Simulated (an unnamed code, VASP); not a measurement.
# ZnSe (ZnSe, zinc blende, strained to AlAs (110)): VASP beside the unnamed code, part 2 of 2

Aim: how closely do two programs agree when they are given the same cell, functional and k mesh? The cell is generated by rule, not measured, and may not be a known phase. Of the first pair: The structure shown is the start of the unnamed-code relaxation below; VASP solves that cell, so the two are compared at the walk's first step.

VASP 6.6.1 and the unnamed code.

So far. Step 3 (VASP: single point, PBE, start cell, pair 1): The run ends at a pressure of 2.23 GPa, with forces up to 0.011 eV/Å.

**6. VASP: single point, PBE, cell relaxed in part, pair 2**

Level of this step: PBE; plane waves and PAW (Zn, Se); invented cell (VASP).

The same cell, functional and mesh now go to VASP, with its own data sets.

Input file INCAR:

```
SYSTEM = ZnSe
PREC = Accurate
ENCUT = 500
EDIFF = 1E-06
NELM = 120
ISMEAR = 0
SIGMA = 0.01
LREAL = .FALSE.
ALGO = Normal
GGA = PE
NBANDS = 24
LORBIT = 11
LWAVE = .FALSE.
LCHARG = .FALSE.
ISIF = 2
LASPH = .TRUE.
GGA_COMPAT = .FALSE.
EFERMI = MIDGAP
KPAR = 2
```

Input file POSCAR:

```
ZnSe
1.0
    4.0029314883      0.0000000000      0.0000000000
    0.0000000000      5.6610000000      0.0000000000
    0.0000000000      0.0000000000      4.0906437442
Zn Se
2 2
Direct
    0.0000000000      0.0019081876      0.0000000000
    0.5000000000      0.5019081876      0.5000000000
    0.5000000000      0.7480918124      0.0000000000
    0.0000000000      0.2480918124      0.5000000000
```

Input file KPOINTS:

```
Automatic mesh
0
Gamma
8 6 8
0 0 0
```

PAW data sets: Zn and Se (PBE family, release 64).

Launch:

```sh
$ mpirun -np 2 vasp_std
```

Numbers of over 12 decimals in the logs are rounded to 6 here.

What it wrote:

```text
[... set-up lines as in an earlier step ...]
 entering main loop
       N       E                     dE             d eps       ncg     rms          rms(c)
DAV:   1     0.220677904351E+03    0.22068E+03   -0.16818E+04  4800   0.166E+03
DAV:   2     0.630157138268E+01   -0.21438E+03   -0.20745E+03  5136   0.340E+02
DAV:   3    -0.123369399497E+02   -0.18639E+02   -0.18555E+02  5968   0.102E+02
DAV:   4    -0.126297863367E+02   -0.29285E+00   -0.29274E+00  5288   0.133E+01
[...]
DAV:  12    -0.120534512471E+02   -0.47976E-05   -0.11082E-05  6688   0.520E-02    0.600E-03
DAV:  13    -0.120534523664E+02   -0.11193E-05   -0.64672E-06  5136   0.211E-02    0.218E-03
DAV:  14    -0.120534523012E+02    0.65208E-07   -0.31164E-07  3384   0.670E-03
   1 F= -.12053452E+02 E0= -.12053452E+02  d E =0.000000E+00
```

OUTCAR, selected parts (step 6):

```text
  Total        1.0662338      0.7996658      0.1345270      0.0000000      0.0000000      0.0000000
  in kB       18.4289276     13.8215309      2.3251818      0.0000000      0.0000000      0.0000000
  external PRESSURE =      11.5252135 kB  Pullay stress =       0.0000000 kB

 POSITION                                       TOTAL-FORCE (eV/Angst)
 -----------------------------------------------------------------------------------
      0.00000      0.01080      0.00000        -0.000000     -0.002639      0.000000
      2.00147      2.84130      2.04532         0.000000     -0.002639      0.000000
      2.00147      4.23495      0.00000        -0.000000      0.002639     -0.000000
      0.00000      1.40445      2.04532        -0.000000      0.002639     -0.000000
 -----------------------------------------------------------------------------------
    total drift:                                0.000000     -0.001480      0.000028

  FREE ENERGIE OF THE ION-ELECTRON SYSTEM (eV)
  ---------------------------------------------------
  free  energy   TOTEN  =       -12.0534523012 eV

  energy  without entropy=      -12.0534523012  energy(sigma->0) =      -12.05345230

[... 1 part as in an earlier step ...]

[... 2 further parts left out ...]
[key lines of the parts left out:]
E-fermi :   2.0891
```

The run ends at a pressure of 1.15 GPa, with forces up to 0.0026 eV/Å.

**7. Comparison**

What differs besides the data sets and the points named for the pairs above, as far as they apply: the data sets hold 56 valence electrons in the unnamed code (on its default PAW (the set named soft_2) files) and 36 in VASP; the cutoff is 420 eV in the unnamed code and 500 eV in VASP; the unnamed code's pressure holds a Pulay correction, VASP's none. Total energies have different zeros and are not compared.

Compared:

| quantity | unnamed code | VASP | difference |
| --- | --- | --- | --- |
| pressure (GPa) | 0.94 | 1.15 | -0.21 |
| gap on the k mesh (eV) | 1.163 | 1.164 | -0.001 |

A gap on the mesh is an upper bound, since the band edges may lie between its points.

**8. The unnamed code: relaxation, PBEsol**

This run makes the geometry at which the two programs are then compared. The cell compared in this pair holds 89.93 Å³, against 92.70 Å³ for the pair before.

The structure compared here is the end of the unnamed-code relaxation.

Input file input.yaml:

```yaml
crystal:
  lattice:
    - [4.0029314883, 0.0, 0.0]
    - [0.0, 5.661, 0.0]
    - [0.0, 0.0, 4.0103561095]
  atoms:
    - { symbol: Zn, position: [0.0, 0.0, 0.0] }
    - { symbol: Se, position: [0.5, 0.75, 0.0] }
    - { symbol: Zn, position: [0.5, 0.5, 0.5] }
    - { symbol: Se, position: [0.0, 0.25, 0.5] }
hamiltonian:
  xc: pbesol
kpoints:
  mp_grid: { grid: [8, 6, 8] }
scf:
  occupations: { method: fixed }
  convergence: { dr2_threshold: 1.0e-09 }
output:
  eigenvalues: true
relax:
  cell: { fix: [a, b, alpha, beta, gamma] }
  f_tol: 0.01
  max_steps: 40
checkpoint:
  write: sol.a.run
  compress: false
  write_wavefunctions: false
```

Launch:

```sh
$ dft run input.yaml --threads 4 --pin off --max-ram 16384MiB --backend cpu --events-out ev --progress --plain --runs-dir out
```

What it wrote:

```text
[...]
Crystal: 4 atoms, lattice volume = 90.877 Å³
Basis set: ecut = 420 eV, 1787 PW (Γ), exchange–correlation on 54×80×54 points (8 copies of the dense FFT grid, shifted against one another)
Bands: 34, of which v1, the nominal top of the filled ones, is band 28 counted from 1 (27 counted from 0)
Symmetry: 8 space group operations
[...]
--- Relaxed structure (3 steps of the walk, 3 accepted, 1 SCFs on fresh bases) ---
[...]
cell:  # Å, volume = 89.9337 Å³
    - [4.0029314883, 0, 0.0]
    - [0, 5.661, 0.0]
    - [0.0, 0.0, 3.968726]
  atoms:
    - { symbol: Zn, position: [0, -0.00078841, 0.0] }
    - { symbol: Se, position: [0.5, 0.750788, 0.0] }
    - { symbol: Zn, position: [0.5, 0.499212, 0.500000] }
    - { symbol: Se, position: [0, 0.250788, 0.500000] }
[key lines of the parts left out:]
SCF converged after 4 iterations
Free energy (F): -17412.908525 eV
Fermi energy:    6.844638 eV
P = ⅓ Tr σ = -0.3905 GPa (-3.905 kbar)
```

It took 29 s on 4 threads of Arm Neoverse V2, shared host; peak memory 0.54 GiB.

**9. VASP: single point, PBEsol, cell relaxed in part**

The same cell, functional and mesh now go to VASP, with its own data sets.

INCAR: that of step 6 with these lines changed.

```diff
@@ -9,3 +9,3 @@
 ALGO = Normal
-GGA = PE
+GGA = PS
 NBANDS = 24
```

Input file POSCAR:

```
ZnSe
1.0
    4.0029314883      0.0000000000      0.0000000000
    0.0000000000      5.6610000000      0.0000000000
    0.0000000000      0.0000000000      3.9687258934
Zn Se
2 2
Direct
    0.0000000000      0.9992115900      0.0000000000
    0.5000000000      0.4992115900      0.5000000000
    0.5000000000      0.7507884100      0.0000000000
    0.0000000000      0.2507884100      0.5000000000
```

KPOINTS is that of step 6.

Launch:

```sh
$ mpirun -np 2 vasp_std
```

What it wrote:

```text
[banner, memory and clock lines left out]
running    2 mpi-ranks, on    1 nodes
[...]
|                                                                             |
|               ----> ADVICE to this user running VASP <----                  |
|                                                                             |
|     You enforced a specific xc type in the INCAR file but a different       |
|     [... a line on the potential file left out ...]
|     I HOPE YOU KNOW WHAT YOU ARE DOING!                                     |
|                                                                             |

 LDA part: xc-table for (Slater+PW92), standard interpolation
 POSCAR, INCAR and KPOINTS ok, starting setup
[...]
entering main loop
       N       E                     dE             d eps       ncg     rms          rms(c)
DAV:   1     0.219054456356E+03    0.21905E+03   -0.16856E+04  4800   0.167E+03
DAV:   2     0.448300092510E+01   -0.21457E+03   -0.20756E+03  5112   0.339E+02
DAV:   3    -0.138618275130E+02   -0.18345E+02   -0.18261E+02  5944   0.101E+02
DAV:   4    -0.141536476878E+02   -0.29182E+00   -0.29170E+00  5336   0.133E+01
[...]
DAV:  11    -0.135466588707E+02   -0.63568E-04   -0.16532E-04  5528   0.105E-01    0.121E-02
DAV:  12    -0.135466563927E+02    0.24781E-05   -0.50723E-05  6704   0.131E-01    0.419E-03
DAV:  13    -0.135466567969E+02   -0.40427E-06   -0.62777E-06  5416   0.352E-02
   1 F= -.13546657E+02 E0= -.13546657E+02  d E =0.000000E+00
```

Parts of OUTCAR (step 9):

```text
  Total       -0.2351529     -0.1442565      0.1398643      0.0000000      0.0000000      0.0000000
  in kB       -4.1892710     -2.5699427      2.4916966      0.0000000      0.0000000      0.0000000
  external PRESSURE =      -1.4225057 kB  Pullay stress =       0.0000000 kB

 POSITION                                       TOTAL-FORCE (eV/Angst)
 -----------------------------------------------------------------------------------
      0.00000      5.65654      0.00000         0.000000      0.002641     -0.000000
      2.00147      2.82604      1.98436         0.000000      0.002641     -0.000000
      2.00147      4.25021      0.00000        -0.000000     -0.002641      0.000000
      0.00000      1.41971      1.98436        -0.000000     -0.002641      0.000000
 -----------------------------------------------------------------------------------
    total drift:                                0.000000      0.000742     -0.000014

  FREE ENERGIE OF THE ION-ELECTRON SYSTEM (eV)
  ---------------------------------------------------
  free  energy   TOTEN  =       -13.5466567969 eV

  energy  without entropy=      -13.5466567969  energy(sigma->0) =      -13.54665680

[... 1 part as in an earlier step ...]

[... 2 further parts left out ...]
[key lines of the parts left out:]
E-fermi :   2.2169
```

The run ends at a pressure of -0.14 GPa, with forces up to 0.0026 eV/Å.

**10. Differences**

What differs besides the data sets and the points named for the pairs above, as far as they apply: the data sets hold 56 valence electrons in the unnamed code (on its default PAW (the set named soft_2) files) and 36 in VASP; the unnamed code makes its cores anew for this functional, VASP keeps those of its PBE data sets. Total energies have different zeros and are not compared.

The two programs side by side:

| quantity | unnamed code | VASP | difference |
| --- | --- | --- | --- |
| pressure (GPa) | -0.39 | -0.14 | -0.25 |
| gap on the k mesh (eV) | 1.182 | 1.186 | -0.004 |

A gap on the mesh is an upper bound, since the band edges may lie between its points.

**11. Summary of results**

- r.m.s. force difference (single point, PBE, start cell, pair 1): 0.17 meV/Å
- difference in gap on the k mesh (single point, PBE, cell relaxed in part, pair 2): -0.0011 eV
- difference in gap on the k mesh (single point, PBEsol, cell relaxed in part): -0.0035 eV

What this shows: The difference in gap on the k mesh is -0.0035 eV (single point, PBEsol, cell relaxed in part), within the 0.08 eV picked in this series as the mark of a large difference. The data sets hold unlike numbers of valence electrons (56 in the unnamed code and 36 in VASP), so part of the differences may come from the potentials. How closely two codes agree says nothing of how well the functional describes the real material.

[Lines on the potential files, build, host, timing and source positions are cut from VASP's logs without a mark.]

[Logs are printed without paths, hosts, clocks, repeated set-up lines and the standing remarks that a program may print on its own settings, such as how far it seeks lower states.]

[Hosts, paths, dates, database ids (printed as entryN), source tags and the programs' standing remarks are cut or masked in the printed files.]

[VASP runs that did not converge can be left out without a line of their own.]
